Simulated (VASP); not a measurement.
Input:

```
CELL_PARAMETERS angstrom
      0.00000     3.14996     3.14996
      3.14996     0.00000     3.14996
      3.14996     3.14996     0.00000
ATOMIC_POSITIONS crystal
  Ca 0.00000 0.00000 0.00000
  Te 0.50000 0.50000 0.50000
```

All values below come from PBEsol GGA with spin-orbit coupling, VASP's PBE PAW potentials (set 64) (plane waves; VASP). Numerical set-up: 400 eV cut-off, 7×7×7 Γ-centred mesh, Gaussian smearing of 0.050 eV, potentials Ca_sv Te.

Question: Give the energies of bands 11 to 23 at the high-symmetry points, in eV from the valence-band maximum.

Answer: 
```tsv
band	Γ	X	U	L	W
11	-0.88	-3.21	-3.00	-3.89	-2.85
12	-0.88	-3.21	-3.00	-3.89	-2.85
13	0.00	-1.64	-2.56	-1.74	-2.42
14	0.00	-1.64	-2.56	-1.74	-2.42
15	0.00	-1.20	-1.50	-1.33	-2.09
16	0.00	-1.20	-1.50	-1.33	-2.09
17	2.59	1.06	2.19	3.31	3.29
18	2.59	1.06	2.19	3.31	3.29
19	2.59	3.14	4.07	4.17	3.37
20	2.59	3.14	4.07	4.17	3.37
21	2.61	3.79	4.40	4.21	3.60
22	2.61	3.79	4.41	4.21	3.60
23	2.84	4.71	4.52	4.21	4.63
```

The gap is indirect, 1.06 eV, from the valence maximum at Γ to the conduction minimum at X.

The compound is CaTe in the rock salt structure. It was relaxed first.
